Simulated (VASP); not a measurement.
Computed with PBE GGA, VASP's PBE PAW potentials (set 64) (plane waves; VASP 6.6.1).

The input files of a VASP run:

**KPOINTS**
```
Automatic mesh
0
Gamma
4 4 4
0 0 0
```

### POSCAR
```
BAs
1
    0.0000000000     2.3900000000     2.3900000000
    2.3900000000     0.0000000000     2.3900000000
    2.3900000000     2.3900000000     0.0000000000
B As
1 1
Direct
  0.0000000000   0.0000000000   0.0000000000
  0.2500000000   0.2500000000   0.2500000000
```

INCAR:
```
SYSTEM = BAs
PREC = Normal
ENCUT = 500
EDIFF = 1E-8
NELM = 1
ALGO = Exact
LREAL = .FALSE.
LASPH = .TRUE.
ISMEAR = 0
SIGMA = 0.01
GGA = PE
LWAVE = .TRUE.
LCHARG = .FALSE.
NBANDS = 64
LOPTICS = .TRUE.
```

POTCAR, in this order: B_GW As_GW (PBE.64 set). Program: vasp_std. Read from the step before: WAVECAR.

Output

### OUTCAR
```
 ion  position               nearest neighbor table
   1  0.000  0.000  0.000-   2 2.07   2 2.07   2 2.07   2 2.07
   2  0.250  0.250  0.250-   1 2.07   1 2.07   1 2.07   1 2.07
  LATTYP: Found a face centered cubic cell.
 ALAT       =     4.7800000000
 Subroutine PRICEL returns:
 Original cell was already a primitive cell.
 Subroutine GETGRP returns: Found 24 space group operations
The static configuration has the point symmetry T_d .
The dynamic configuration has the point symmetry T_d .
 Subroutine INISYM returns: Found 24 space group operations
 Subroutine IBZKPT returns following result:
 Found      8 irreducible k-points:

 Following reciprocal coordinates:
            Coordinates               Weight
  0.000000  0.000000  0.000000      1.000000
  0.250000  0.000000  0.000000      8.000000
  0.500000  0.000000  0.000000      4.000000
  0.250000  0.250000  0.000000      6.000000
  0.500000  0.250000  0.000000     24.000000
 -0.250000  0.250000  0.000000     12.000000
  0.500000  0.500000  0.000000      3.000000
 -0.250000  0.500000  0.250000      6.000000
   k-points           NKPTS =      8   k-points in BZ     NKDIM =      8   number of bands    NBANDS=     64
   number of dos      NEDOS =    301   number of ions     NIONS =      2
   total plane-waves  NPLWV =   5832
   dimension x,y,z NGX =    18 NGY =   18 NGZ =   18
   dimension x,y,z NGXF=    36 NGYF=   36 NGZF=   36
   ions per type =               1   1
   PREC   = normal    normal or accurate (medium, high low for compatibility)
   ISTART =      1    job   : 0-new  1-cont  2-samecut
   ICHARG =      0    charge: 1-file 2-atom 10-const
   ISPIN  =      1    spin polarized calculation?
   LNONCOLLINEAR =      F non collinear calculations
   LSORBIT =      F    spin-orbit coupling
   INIWAV =      1    electr: 0-lowe 1-rand  2-diag
   ENCUT  =  500.0 eV  36.75 Ry    6.06 a.u.   6.16  6.16  6.16*2*pi/ulx,y,z
   NELM   =      1;   NELMIN=  2; NELMDL=  0     # of ELM steps
   EDIFF  = 0.1E-07   stopping-criterion for ELM
   LREAL  =      F    real-space projection
   NLSPLINE    = F    spline interpolate recip. space projectors
   LMAXMIX     =    2 max onsite mixed and CHGCAR
   VOSKOWN=      0    Vosko Wilk Nusair interpolation
   EDIFFG = 0.1E-06   stopping-criterion for IOM
   NSW    =      0    number of steps for IOM
   NBLOCK =      1;   KBLOCK =      1    inner block; outer block
   IBRION =     -1    ionic relax: 0-MD 1-quasi-New 2-CG
   NFREE  =      0    steps in history (QN), initial steepest desc. (CG)
   ISIF   =      2    stress and relaxation
   ISYM   =      2    0-nonsym 1-usesym 2-fastsym
   TEIN   =    0.0    initial temperature
   TEBEG  =    0.0;   TEEND  =   0.0 temperature during run
   SMASS  =  -3.00    Nose mass-parameter (am)
   PSTRESS=    0.0 pullay stress
   NELECT =       8.0000    total number of electrons
   EFERMI =   0.00;   METHOD = LEGACY
   ISMEAR =     0;   SIGMA  =   0.01  broadening in eV -4-tet -1-fermi 0-gaus
   IALGO  =     90    algorithm
   LDIAG  =      T    sub-space diagonalisation (order eigenvalues)
   IMIX   =      4    mixing-type and parameters
     AMIX     =   0.40;   BMIX     =  1.00
     AMIX_MAG =   1.60;   BMIX_MAG =  1.00
     AMIN     =   0.10
   GGA     = PE    functional components
   VOSKOWN =     0    Vosko Wilk Nusair interpolation
   LHFCALC =     F    Hartree Fock is set to
   LHFONE  =     F    Hartree Fock one center treatment
   AEXX    =    0.0000 exact exchange contribution
   IVDW    =     0    specifies the selected vdW correction
   LEPSILON=     F    determine dielectric tensor
   LRPA    =     F    only Hartree local field effects (RPA)
  energy-cutoff  :      500.00
  volume of cell :       27.30
      direct lattice vectors                 reciprocal lattice vectors
...
```

File OSZICAR:
```
       N       E                     dE             d eps       ncg     rms          rms(c)
DIA:   1    -0.112369062063E+02   -0.11237E+02    0.00000E+00     0   0.000E+00
   1 F= -.11236906E+02 E0= -.11236906E+02  d E =-.844609E-63
 imaginary and real dielectric function
```

OUTCAR:
```


 plasma frequency squared (from intraband transitions) (eV^2)
  --------------------------------------------------------------------------------------
       0.000       0.000      -0.000
       0.000       0.000      -0.000
       0.000       0.000       0.000

 plasma frequency squared (from interband transitions, int dw w eps(2)(w)) (eV^2)
  --------------------------------------------------------------------------------------
     485.736       0.000       0.000      -0.000      -0.000       0.000
       0.000       0.000     485.736       0.000       0.000      -0.000
      -0.000      -0.000       0.000       0.000     485.736       0.000
```
(Selected blocks of OUTCAR.)

### OUTCAR
```
 val. band max:        6.1827118417   @ k =   0.0000   0.0000   0.0000

 cond. band min:       7.5961804496   @ k =   0.5000   0.5000   0.0000



 k-point     1 :       0.0000    0.0000    0.0000
  band No.  band energies     occupation
      1      -9.2164      2.00000
      2       6.1827      2.00000
      3       6.1827      2.00000
      4       6.1827      2.00000
      5       9.4395      0.00000
      6       9.4395      0.00000
      7       9.4395      0.00000
      8      10.8218      0.00000
      9      15.7379      0.00000
     10      19.1018      0.00000
     11      19.1018      0.00000
     12      20.5156      0.00000
     13      20.5156      0.00000
     14      20.5156      0.00000
     15      25.1086      0.00000
     16      35.5587      0.00000
     17      35.5587      0.00000
     18      35.5587      0.00000
     19      41.4788      0.00000
     20      41.4788      0.00000
     21      41.4788      0.00000
     22      42.9302      0.00000
     23      42.9302      0.00000
     24      43.4383      0.00000
     25      43.4383      0.00000
     26      43.4383      0.00000
     27      54.6605      0.00000
     28      55.6202      0.00000
     29      55.6202      0.00000
     30      55.6202      0.00000
     31      58.2102      0.00000
     32      58.2102      0.00000
     33      58.2102      0.00000
     34      59.3039      0.00000
     35      59.3039      0.00000
     36      61.6140      0.00000
     37      63.1827      0.00000
     38      63.1827      0.00000
     39      63.1827      0.00000
     40      63.7932      0.00000
     41      63.7932      0.00000
     42      64.3272      0.00000
     43      64.3272      0.00000
     44      64.3272      0.00000
     45      65.5953      0.00000
     46      65.5953      0.00000
     47      65.5953      0.00000
     48      65.7033      0.00000
     49      65.7033      0.00000
     50      65.7033      0.00000
     51      71.3366      0.00000
     52      71.3366      0.00000
...
```

This step diagonalises the Hamiltonian once, exactly, starting from the orbitals of the step before, to get the many empty bands. It does not iterate to self-consistency itself, so its total energy is only as good as those orbitals.

The compound is BAs in the zinc blende structure. The cell was not relaxed at this level. The k-mesh is coarse (spacing up to 0.57 per Å, 2π included), so the numbers may not be converged in it. The band edges are those on the mesh points only: the conduction band minimum of BAs lies between Γ and X, not at X, so the gap read from this mesh is too large for PBE.
